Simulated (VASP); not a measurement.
Data:

```
CELL_PARAMETERS angstrom
      3.94530     0.00000     0.00000
      0.00000     3.94530     0.00000
      0.00000     0.00000     3.94530
ATOMIC_POSITIONS crystal
  Ti 0.00000 0.00000 0.00000
  Pt 0.00000 0.52535 0.50000
  Pt 0.50000 0.00000 0.50000
  Pt 0.50000 0.50000 0.00000
```

Level of theory: PBE GGA, VASP's PBE PAW potentials (set 64) (plane waves; VASP). Settings: 480 eV cut-off, 8×8×8 Γ-centred mesh, first-order Methfessel-Paxton smearing of 0.10 eV, potentials Ti_sv Pt.

Unless said otherwise, spin-orbit coupling is left out, though it shifts the bands of the heavy elements here.

What does the run give for the energy per atom (σ→0), largest force, band gap (on the k-mesh) with the smallest direct gap where there is one?

```
Item                                                         Value
------------------------  ----------------------------------------
band gap (on the k-mesh)  none (metal, semimetal or under 0.01 eV)
energy per atom (σ→0)                               -7.378 eV/atom
largest force                                           0.741 eV/Å
```

Total energies compare only between runs with the same potentials, cut-off and functional.

The compound is Pt3Ti in the L1_2 structure. This cell was strained or had an atom moved on purpose.
